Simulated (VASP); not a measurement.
# TiAs (P4/mmm) in VASP: further runs

The runs below take TiAs through single point, with PBE, LDA.

Program: VASP 6.6.1. These are calculated values, not measurements. Logs are shortened: lines on timing, memory, paths and dates and some standing lists are left out, and cuts for length are marked.

**1. The cell of the first run**

The structure is tetragonal, space group P4/mmm (No. 123). The conventional cell has a = 3.586 Å, b = 3.586 Å, c = 2.809 Å, α = 90.00°, β = 90.00°, γ = 90.00°. Ti (site symmetry 4/mmm) has 4 As at 2.54 Å and 2 Ti at 2.81 Å within 3.3 Å. Within 3.3 Å of As (site symmetry 4/mmm) lie 4 Ti at 2.54 Å and 2 As at 2.81 Å.

**2. Single point, PBE**

INCAR reads:

```
SYSTEM = TiAs
PREC = Accurate
ENCUT = 500
EDIFF = 1E-6
ISMEAR = 0
SIGMA = 0.015
LREAL = .False.
LASPH = .True.
NELM = 120
ALGO = Normal
ISIF = 2
LWAVE = .False.
LCHARG = .True.
GGA = PE
LELF = .True.
LVHAR = .True.
NBANDS = 16
GGA_COMPAT = .False.
```

KPOINTS reads:

```
regular mesh
0
Gamma
  8 8 9
  0 0 0
```

POSCAR reads:

```
TiAs
1.0
    3.5863300000      0.0000000000      0.0000000000
    0.0000000000      3.5863300000      0.0000000000
    0.0000000000      0.0000000000      2.8093200000
Ti As
1 1
Direct
    0.0000000000      0.0000000000      0.0000000000
    0.5000000000      0.5000000000      0.0000000000
```

Potentials or basis: VASP PAW PBE potentials, release 64 (Ti_sv, As).

Command:

```
$ cat potpaw_PBE.64/Ti_sv/POTCAR potpaw_PBE.64/As/POTCAR > POTCAR
$ mpirun -np 1 vasp_std > vasp.out
```

OUTCAR:

```text
SYSTEM = TiAs
   PREC = Accurate
   ENCUT = 500
   EDIFF = 1E-6
   ISMEAR = 0
   LREAL = .False.
   LASPH = .True.
   NELM = 120
   ISIF = 2
   GGA = PE

 ion  position               nearest neighbor table
   1  0.000  0.000  0.000-   2 2.54   2 2.54   2 2.54   2 2.54
   2  0.500  0.500  0.000-   1 2.54   1 2.54   1 2.54   1 2.54

  LATTYP: Found a simple tetragonal cell.
 ALAT       =     3.5863300000
 C/A-ratio  =     0.7833411872

  Lattice vectors:

 A1 = (   3.5863300000,   0.0000000000,   0.0000000000)
 A2 = (   0.0000000000,   3.5863300000,   0.0000000000)
 A3 = (   0.0000000000,   0.0000000000,   2.8093200000)

Analysis of symmetry for initial positions (statically):
=====================================================================
 Subroutine PRICEL returns:
 Original cell was already a primitive cell.

 Routine SETGRP: Setting up the symmetry group for a
 simple tetragonal supercell.

 Subroutine GETGRP returns: Found 16 space group operations
 (whereof 16 operations were pure point group operations)
 out of a pool of 16 trial point group operations.

The static configuration has the point symmetry D_4h.

Analysis of symmetry for dynamics (positions and initial velocities):
=====================================================================
 Subroutine PRICEL returns:
 Original cell was already a primitive cell.

 Routine SETGRP: Setting up the symmetry group for a
 simple tetragonal supercell.

 Subroutine GETGRP returns: Found 16 space group operations
 (whereof 16 operations were pure point group operations)
 out of a pool of 16 trial point group operations.

The dynamic configuration has the point symmetry D_4h.

 Subroutine INISYM returns: Found 16 space group operations
 (whereof 16 operations are pure point group operations),
 and found     1 'primitive' translations

----------------------------------------------------------------------------------------

                                     Primitive cell

  volume of cell :      36.1328

  direct lattice vectors                    reciprocal lattice vectors
     3.586330000  0.000000000  0.000000000     0.278836582  0.000000000  0.000000000
     0.000000000  3.586330000  0.000000000     0.000000000  0.278836582  0.000000000
     0.000000000  0.000000000  2.809320000     0.000000000  0.000000000  0.355958025

  length of vectors
     3.586330000  3.586330000  2.809320000     0.278836582  0.278836582  0.355958025

  position of ions in fractional coordinates (direct lattice)
     0.000000000  0.000000000  0.000000000
     0.500000000  0.500000000  0.000000000

  ion indices of the primitive-cell ions
   primitive index   ion index
                 1           1
                 2           2

----------------------------------------------------------------------------------------

 KPOINTS: regular mesh

Automatic generation of k-mesh.
 Grid dimensions read from file:
 generate k-points for:    8    8    9

 Generating k-lattice:

  Cartesian coordinates                     Fractional coordinates (reciprocal lattice)
     0.034854573  0.000000000  0.000000000     0.125000000  0.000000000  0.000000000
     0.000000000  0.034854573  0.000000000     0.000000000  0.125000000  0.000000000
     0.000000000  0.000000000  0.039550892     0.000000000  0.000000000  0.111111111

  Length of vectors
     0.034854573  0.034854573  0.039550892

  Shift w.r.t. Gamma in fractional coordinates (k-lattice)
     0.000000000  0.000000000  0.000000000

 Subroutine IBZKPT returns following result:
 ===========================================

 Found     75 irreducible k-points:

 Following reciprocal coordinates:
            Coordinates               Weight
  0.000000  0.000000  0.000000      1.000000
  0.125000  0.000000  0.000000      4.000000
  0.250000  0.000000  0.000000      4.000000
  0.375000  0.000000  0.000000      4.000000
  0.500000  0.000000  0.000000      2.000000
  0.125000  0.125000  0.000000      4.000000
[... 16 lines left out ...]
  0.375000  0.125000  0.111111     16.000000
  0.500000  0.125000  0.111111      8.000000
 [... further k-points ...]
   k-points           NKPTS =     75   k-points in BZ     NKDIM =     75   number of bands    NBANDS=     16
   number of dos      NEDOS =    301   number of ions     NIONS =      2
   total plane-waves  NPLWV =  15680
   dimension x,y,z NGX =    28 NGY =   28 NGZ =   20
   dimension x,y,z NGXF=    56 NGYF=   56 NGZF=   40
   ions per type =               1   1
   NGX,Y,Z   is equivalent  to a cutoff of  12.98, 12.98, 11.84 a.u.
   NGXF,Y,Z  is equivalent  to a cutoff of  25.96, 25.96, 23.67 a.u.
 SYSTEM =  TiAs
   PREC   = accura    normal or accurate (medium, high low for compatibility)
   ISTART =      0    job   : 0-new  1-cont  2-samecut
   ICHARG =      2    charge: 1-file 2-atom 10-const
   ISPIN  =      1    spin polarized calculation?
   LNONCOLLINEAR =      F non collinear calculations
   LSORBIT =      F    spin-orbit coupling
   LASPH  =      T    aspherical Exc in radial PAW
   ENCUT  =  500.0 eV  36.75 Ry    6.06 a.u.   6.54  6.54  5.12*2*pi/ulx,y,z
   NELM   =    120;   NELMIN=  2; NELMDL= -5     # of ELM steps
   EDIFF  = 0.1E-05   stopping-criterion for ELM
   LREAL  =      F    real-space projection
   EDIFFG = 0.1E-04   stopping-criterion for IOM
   NSW    =      0    number of steps for IOM
   IBRION =     -1    ionic relax: 0-MD 1-quasi-New 2-CG
   NFREE  =      0    steps in history (QN), initial steepest desc. (CG)
   ISIF   =      2    stress and relaxation
   ISYM   =      2    0-nonsym 1-usesym 2-fastsym
   POTIM  = 0.5000    time-step for ionic-motion
   TEBEG  =    0.0;   TEEND  =   0.0 temperature during run
   PSTRESS=    0.0 pullay stress
   NELECT =      17.0000    total number of electrons
   NUPDOWN=      -1.0000    fix difference up-down
   EMIN   =  10.00;   EMAX   =-10.00  energy-range for DOS
   EFERMI =   0.00;   METHOD = LEGACY
   ISMEAR =     0;   SIGMA  =   0.01  broadening in eV -4-tet -1-fermi 0-gaus
   EFERMI_NEDOS =   21; number of points for ismear=-14 and -15
   IALGO  =     38    algorithm
   IMIX   =      4    mixing-type and parameters
     AMIX     =   0.40;   BMIX     =  1.00
     AMIX_MAG =   1.60;   BMIX_MAG =  1.00
  volume/ion in A,a.u.               =      18.07       121.92
  Fermi-wavevector in a.u.,A,eV,Ry     =   1.273280  2.406150 22.058334  1.621242
  Thomas-Fermi vector in A             =   2.406112
   LORBIT       =      0    0 simple, 1 ext, 2 COOP (PROOUT), +10 PAW based schemes
   GGA     = PE    functional components
   LHFCALC =     F    Hartree Fock is set to
   AEXX    =    0.0000 exact exchange contribution
   IVDW    =     0    specifies the selected vdW correction
   LEPSILON=     F    determine dielectric tensor
   LRPA    =     F    only Hartree local field effects (RPA)
 non-spin polarized calculation
 Gauss-broadening in eV      SIGMA  =   0.01
  energy-cutoff  :      500.00
  volume of cell :       36.13
 maximum number of plane-waves:       938
 NGX is ok and might be reduce to    28
   NGX = 13   NGY = 13   NGZ = 11

 number of electron      17.0000000 magnetization

 Free energy of the ion-electron system (eV)
  ---------------------------------------------------
  ext. energy  EPLUGINS =         0.00000000
  ---------------------------------------------------
  free energy    TOTEN  =       -12.94088081 eV

  energy without entropy =      -12.94037162  energy(sigma->0) =      -12.94062621

 E-fermi :   7.6452     XC(G=0): -10.9979

 val. band max:        7.6441335784   @ k =   0.2500   0.0000   0.4444
 cond. band min:       7.6499428346   @ k =   0.5000   0.5000   0.2222
 fundamental gap:      0.0058092562
 Fermi energy:         7.6451553346

 k-point     1 :       0.0000    0.0000    0.0000
  band No.  band energies     occupation
      1     -49.5398      2.00000
      2     -25.8822      2.00000
      3     -25.8822      2.00000
      4     -25.4367      2.00000
      5      -5.7189      2.00000
      6       5.8974      2.00000
[... 8 lines left out ...]
     15      16.2220      0.00000
     16      18.1879      0.00000

 k-point     2 :       0.1250    0.0000    0.0000
  band No.  band energies     occupation
      1     -49.5393      2.00000
      2     -25.8915      2.00000
      3     -25.8805      2.00000
      4     -25.4362      2.00000
      5      -5.5813      2.00000
      6       4.5975      2.00000
[... 8 lines left out ...]
     15      16.0994      0.00000
     16      18.1006      0.00000

 k-point     3 :       0.2500    0.0000    0.0000
  band No.  band energies     occupation
      1     -49.5381      2.00000
      2     -25.9138      2.00000
      3     -25.8763      2.00000
      4     -25.4352      2.00000
      5      -5.2104      2.00000
      6       2.9419      2.00000
[... 8 lines left out ...]
     15      16.4060      0.00000
     16      17.8373      0.00000

 k-point     4 :       0.3750    0.0000    0.0000
  band No.  band energies     occupation
      1     -49.5369      2.00000
      2     -25.9360      2.00000
      3     -25.8720      2.00000
      4     -25.4340      2.00000
      5      -4.7597      2.00000
      6       1.6355      2.00000
[... 8 lines left out ...]
     15      16.0017      0.00000
     16      17.5261      0.00000
[... 324 lines left out ...]
 k-point    22 :       0.2500    0.1250    0.1111
  band No.  band energies     occupation
      1     -49.5307      2.00000
      2     -25.9056      2.00000
      3     -25.8794      2.00000
      4     -25.4915      2.00000
      5      -4.9109      2.00000
      6       3.1570      2.00000
[... 8 lines left out ...]
     15      16.2641      0.00000
     16      16.9202      0.00000

 k-point    23 :       0.3750    0.1250    0.1111
  band No.  band energies     occupation
      1     -49.5295      2.00000
      2     -25.9275      2.00000
      3     -25.8752      2.00000
      4     -25.4902      2.00000
      5      -4.5085      2.00000
      6       1.9831      2.00000
[... 8 lines left out ...]
     15      15.2119      0.00000
     16      17.9656      0.00000

 k-point    24 :       0.5000    0.1250    0.1111
  band No.  band energies     occupation
      1     -49.5290      2.00000
      2     -25.9365      2.00000
      3     -25.8735      2.00000
      4     -25.4897      2.00000
      5      -4.3135      2.00000
      6       1.5205      2.00000
[... 8 lines left out ...]
     15      14.5261      0.00000
     16      18.1259      0.00000

 [... further k-points ...]

------------------------ aborting loop because EDIFF is reached ----------------------------------------

  FORCE on cell =-STRESS in cart. coord.  units (eV):
  Direction    XX          YY          ZZ          XY          YZ          ZX
  --------------------------------------------------------------------------------------
  -------------------------------------------------------------------------------------
  Total        0.9768412      0.9768412      1.4798297      0.0000000      0.0000000      0.0000000
  in kB       43.3144530     43.3144530     65.6176431      0.0000000      0.0000000      0.0000000
  external PRESSURE =      50.7488497 kB  Pullay stress =       0.0000000 kB

 VOLUME and BASIS-vectors are now :
 -----------------------------------------------------------------------------
  energy-cutoff  :      500.00
  volume of cell :       36.13
      direct lattice vectors                 reciprocal lattice vectors
     3.586330000  0.000000000  0.000000000     0.278836582  0.000000000  0.000000000
     0.000000000  3.586330000  0.000000000     0.000000000  0.278836582  0.000000000
     0.000000000  0.000000000  2.809320000     0.000000000  0.000000000  0.355958025

 POSITION                                       TOTAL-FORCE (eV/Angst)
 -----------------------------------------------------------------------------------
      0.00000      0.00000      0.00000         0.000000      0.000000      0.000000
      1.79316      1.79316      0.00000         0.000000      0.000000      0.000000
 -----------------------------------------------------------------------------------
    total drift:                               -0.000000     -0.000000     -0.000000

  FREE ENERGIE OF THE ION-ELECTRON SYSTEM (eV)
  ---------------------------------------------------
  free  energy   TOTEN  =       -12.9408808082 eV

  energy  without entropy=      -12.9403716164  energy(sigma->0) =      -12.94062621
```

It took 23 s on 1 thread of Intel Xeon (Emerald Rapids), shared host; peak memory 0.17 GiB.

What came out:

```yaml
Free_energy: -12.9409 eV
Pressure: 5.1 GPa
Band_gap_on_the_k_mesh: zero (an odd number of electrons rules out a gap without spin polarisation)
```

Stress tensor (GPa, compression positive):
```
4.33 0.00 0.00
0.00 4.33 0.00
0.00 0.00 6.56
```

Caveat: the cell stands under pressure; an odd number of electrons without spin polarisation forces a metal; a magnetic or distorted state may lie lower.

[end of part 1 of 2]
